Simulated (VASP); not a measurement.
These are PBE GGA, VASP's PBE PAW potentials (set 64) (plane waves; VASP 6.6.1) values and carry that method's errors.

Input for VASP

**INCAR**
```
ALGO=Normal
EDIFF=1E-6
ENCUT=320
GGA=PE
ISIF=2
ISMEAR=-1
LASPH=T
LCHARG=F
LREAL=F
LWAVE=F
NELM=100
PREC=Accurate
SIGMA=0.1
SYSTEM=MgB2
```

**KPOINTS**
```
Automatic mesh
0
Gamma
6 6 6
0 0 0
```

**POSCAR**
```
MgB2
1
    3.0128370000     0.0000000000     0.0000000000
   -1.5064190000     2.6091930000     0.0000000000
    0.0000000000     0.0000000000     3.4634800000
Mg B
1 2
Direct
  0.0000000000   0.0000000000   0.0000000000
  0.6666670000   0.3333330000   0.5000000000
  0.3333330000   0.6666670000   0.5000000000
```

POTCAR, in this order: Mg B (PBE.64 set). Program: vasp_std.

The resulting files:

File OUTCAR:
```
 ion  position               nearest neighbor table
   1  0.000  0.000  0.000-   2 2.45   3 2.45   2 2.45   3 2.45   3 2.45   3 2.45   2 2.45   2 2.45
                             2 2.45   2 2.45   3 2.45   3 2.45
   2  0.667  0.333  0.500-   3 1.74   3 1.74   3 1.74   1 2.45   1 2.45   1 2.45   1 2.45   1 2.45
                             1 2.45
   3  0.333  0.667  0.500-   2 1.74   2 1.74   2 1.74   1 2.45   1 2.45   1 2.45   1 2.45   1 2.45
                             1 2.45
  LATTYP: Found a hexagonal cell.
 ALAT       =     3.0128370000
 C/A-ratio  =     1.1495743049
 Subroutine PRICEL returns:
 Original cell was already a primitive cell.
 Subroutine GETGRP returns: Found 24 space group operations
The static configuration has the point symmetry D_6h.
The dynamic configuration has the point symmetry D_6h.
 Subroutine INISYM returns: Found 24 space group operations
 Subroutine IBZKPT returns following result:
 Found     28 irreducible k-points:

 Following reciprocal coordinates:
            Coordinates               Weight
  0.000000  0.000000  0.000000      1.000000
  0.166667 -0.000000  0.000000      6.000000
  0.333333 -0.000000  0.000000      6.000000
  0.500000 -0.000000  0.000000      3.000000
  0.166667  0.166667  0.000000      6.000000
  0.333333  0.166667  0.000000     12.000000
  0.333333  0.333333  0.000000      2.000000
  0.000000  0.000000  0.166667      2.000000
  0.166667 -0.000000  0.166667     12.000000
  0.333333 -0.000000  0.166667     12.000000
  0.500000 -0.000000  0.166667      6.000000
  0.166667  0.166667  0.166667     12.000000
  0.333333  0.166667  0.166667     24.000000
  0.333333  0.333333  0.166667      4.000000
  0.000000  0.000000  0.333333      2.000000
  0.166667 -0.000000  0.333333     12.000000
  0.333333 -0.000000  0.333333     12.000000
  0.500000 -0.000000  0.333333      6.000000
  0.166667  0.166667  0.333333     12.000000
  0.333333  0.166667  0.333333     24.000000
  0.333333  0.333333  0.333333      4.000000
  0.000000  0.000000  0.500000      1.000000
  0.166667 -0.000000  0.500000      6.000000
  0.333333 -0.000000  0.500000      6.000000
  0.500000 -0.000000  0.500000      3.000000
  0.166667  0.166667  0.500000      6.000000
  0.333333  0.166667  0.500000     12.000000
  0.333333  0.333333  0.500000      2.000000
   k-points           NKPTS =     28   k-points in BZ     NKDIM =     28   number of bands    NBANDS=      8
   number of dos      NEDOS =    301   number of ions     NIONS =      3
   total plane-waves  NPLWV =   6480
   dimension x,y,z NGX =    18 NGY =   18 NGZ =   20
   dimension x,y,z NGXF=    36 NGYF=   36 NGZF=   40
   ions per type =               1   2
   PREC   = accura    normal or accurate (medium, high low for compatibility)
   ISTART =      0    job   : 0-new  1-cont  2-samecut
   ICHARG =      2    charge: 1-file 2-atom 10-const
   ISPIN  =      1    spin polarized calculation?
   LNONCOLLINEAR =      F non collinear calculations
   LSORBIT =      F    spin-orbit coupling
   INIWAV =      1    electr: 0-lowe 1-rand  2-diag
   ENCUT  =  320.0 eV  23.52 Ry    4.85 a.u.   4.39  4.39  5.05*2*pi/ulx,y,z
   NELM   =    100;   NELMIN=  2; NELMDL= -5     # of ELM steps
   EDIFF  = 0.1E-05   stopping-criterion for ELM
   LREAL  =      F    real-space projection
   NLSPLINE    = F    spline interpolate recip. space projectors
   LMAXMIX     =    2 max onsite mixed and CHGCAR
   VOSKOWN=      0    Vosko Wilk Nusair interpolation
   EDIFFG = 0.1E-04   stopping-criterion for IOM
   NSW    =      0    number of steps for IOM
   NBLOCK =      1;   KBLOCK =      1    inner block; outer block
   IBRION =     -1    ionic relax: 0-MD 1-quasi-New 2-CG
   NFREE  =      0    steps in history (QN), initial steepest desc. (CG)
   ISIF   =      2    stress and relaxation
...
```

OSZICAR:
```
       N       E                     dE             d eps       ncg     rms          rms(c)
DAV:   1    -0.422428783674E+01   -0.42243E+01   -0.30538E+03   512   0.554E+02
DAV:   2    -0.170048851250E+02   -0.12781E+02   -0.11232E+02   656   0.758E+01
DAV:   3    -0.171219773854E+02   -0.11709E+00   -0.11700E+00   544   0.886E+00
DAV:   4    -0.171221212362E+02   -0.14385E-03   -0.14385E-03   656   0.302E-01
DAV:   5    -0.171221213031E+02   -0.66936E-07   -0.66591E-07   592   0.489E-03    0.566E+00
DAV:   6    -0.155447858242E+02    0.15773E+01   -0.26290E+00   488   0.894E+00    0.264E+00
DAV:   7    -0.152758153298E+02    0.26897E+00   -0.11167E+00   496   0.578E+00    0.819E-01
DAV:   8    -0.152733005822E+02    0.25147E-02   -0.14089E-02   504   0.114E+00    0.499E-02
DAV:   9    -0.152732891396E+02    0.11443E-04   -0.77458E-05   640   0.713E-02    0.391E-02
DAV:  10    -0.152732893440E+02   -0.20438E-06   -0.93481E-06   568   0.289E-02
   1 F= -.15273289E+02 E0= -.15262983E+02  d E =-.206124E-01
```

File OUTCAR:
```
------------------------ aborting loop because EDIFF is reached ----------------------------------------
  FORCE on cell =-STRESS in cart. coord.  units (eV):
  Direction    XX          YY          ZZ          XY          YZ          ZX
  --------------------------------------------------------------------------------------
  Total        1.9784201      1.9784195      0.6481171     -0.0000004      0.0000000     -0.0000000
  in kB      116.4218710    116.4218371     38.1390208     -0.0000223      0.0000000     -0.0000000
  external PRESSURE =      90.3275763 kB  Pullay stress =       0.0000000 kB
  volume of cell :       27.23
      direct lattice vectors                 reciprocal lattice vectors
     3.012837000  0.000000000  0.000000000     0.331913077  0.191630196  0.000000000
    -1.506419000  2.609193000  0.000000000     0.000000000  0.383260265  0.000000000
     0.000000000  0.000000000  3.463480000     0.000000000  0.000000000  0.288726945
 POSITION                                       TOTAL-FORCE (eV/Angst)
 -----------------------------------------------------------------------------------
      0.00000      0.00000      0.00000        -0.000000      0.000000     -0.000000
      1.50642      0.86973      1.73174        -0.000000     -0.000000      0.000000
     -0.00000      1.73946      1.73174         0.000000      0.000000     -0.000000
 -----------------------------------------------------------------------------------
    total drift:                                0.000000     -0.000000      0.000000
  FREE ENERGIE OF THE ION-ELECTRON SYSTEM (eV)
  ---------------------------------------------------
  free  energy   TOTEN  =       -15.2732893440 eV

  energy  without entropy=      -15.2526769359  energy(sigma->0) =      -15.26298314
```
(Selected blocks of OUTCAR.)

**OUTCAR**
```
 val. band max:        5.7485931374   @ k =   0.3333   0.1667   0.0000

 cond. band min:       5.8834086092   @ k =   0.5000  -0.0000   0.0000


 Fermi energy:         5.7566783068

 k-point     1 :       0.0000    0.0000    0.0000
  band No.  band energies     occupation
      1      -7.0676      2.00000
      2       2.5992      2.00000
      3       6.1991      0.02368
      4       6.1992      0.02367
      5       7.4275      0.00000
      6      12.4061      0.00000
      7      12.4062      0.00000
      8      14.6255      0.00000

 k-point     2 :       0.1667   -0.0000    0.0000
  band No.  band energies     occupation
      1      -6.5652      2.00000
      2       3.0885      2.00000
      3       4.0927      2.00000
      4       5.2383      1.98885
      5       7.8741      0.00000
      6      12.0174      0.00000
      7      14.3900      0.00000
      8      14.5728      0.00000

 k-point     3 :       0.3333   -0.0000    0.0000
  band No.  band energies     occupation
      1      -5.0839      2.00000
      2       0.5468      2.00000
      3       3.9981      2.00000
      4       4.4856      1.99999
      5       9.0695      0.00000
      6      11.1666      0.00000
      7      11.1898      0.00000
      8      14.8308      0.00000

 k-point     4 :       0.5000   -0.0000    0.0000
  band No.  band energies     occupation
      1      -2.9737      2.00000
      2      -2.3406      2.00000
      3       3.5302      2.00000
      4       5.8834      0.43944
      5       8.9291      0.00000
      6       9.8133      0.00000
      7      11.2744      0.00000
      8      13.3921      0.00000

 k-point     5 :       0.1667    0.1667    0.0000
  band No.  band energies     occupation
      1      -5.5735      2.00000
      2       2.1485      2.00000
      3       3.1492      2.00000
      4       4.0422      2.00000
      5       8.9008      0.00000
      6      12.2402      0.00000
      7      13.3155      0.00000
...
```

At this cut-off the stress carries a Pulay error, which pulls relaxed volumes low.

MgB2 is a metal: the space between the "val. band max" and "cond. band min" lines comes from the coarse k-mesh and is no band gap, as the partial occupations show.

The structure comes from a computed database's MgB2 entry, with the cell rescaled, and is under compression here (about 90 kB); how it stands against other phases isn't given here. The cell was not relaxed at this level. The k-mesh is coarse (spacing up to 0.40 per Å, 2π included), so the numbers may not be converged in it. The run is one of a series of settings (ENCUT = 320, KPOINTS 6×6×6 Γ-centred mesh against the base run), some of them coarse on purpose.
